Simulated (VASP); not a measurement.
The cell holds one Ge (diamond) (100) slab, with vacuum along c, ions free to move until forces fall under 0.03 eV/Å, no reconstruction beyond this cell, dipole correction on.

Given:

```
Ge
1.0
    4.07065     0.00000     0.00000
    0.00000     4.07065     0.00000
    0.00000     0.00000    26.77538
Ge
8
Cartesian
  1.01766   2.03532   8.29918
  1.01766   0.00000   9.76921
  3.05299   0.00000  11.21271
  3.05299   2.03532  12.66660
  1.01766   2.03532  14.10878
  1.01766   0.00000  15.56266
  3.05299   4.07065  17.00617
  3.05299   2.03532  18.47619
```

Calculation: PBE GGA, VASP's PBE PAW potentials (set 64) (plane waves; VASP). Settings: 400 eV cut-off, 7×7×1 Γ-centred mesh, first-order Methfessel-Paxton smearing of 0.10 eV, potentials Ge_d.

Slab and bulk use different k-meshes, so the surface energy is good to a few per cent at best.

### Question
Predict its surface energy, work function, band gap (on the k-mesh).

### Answer

```yaml
surface_energy: 1.40 J/m^2
work_function: 5.03 eV
band gap (on the k-mesh): none (metal, semimetal or under 0.01 eV)
```

The cell is a thin slab with vacuum, built from Ge (diamond): (100) face.
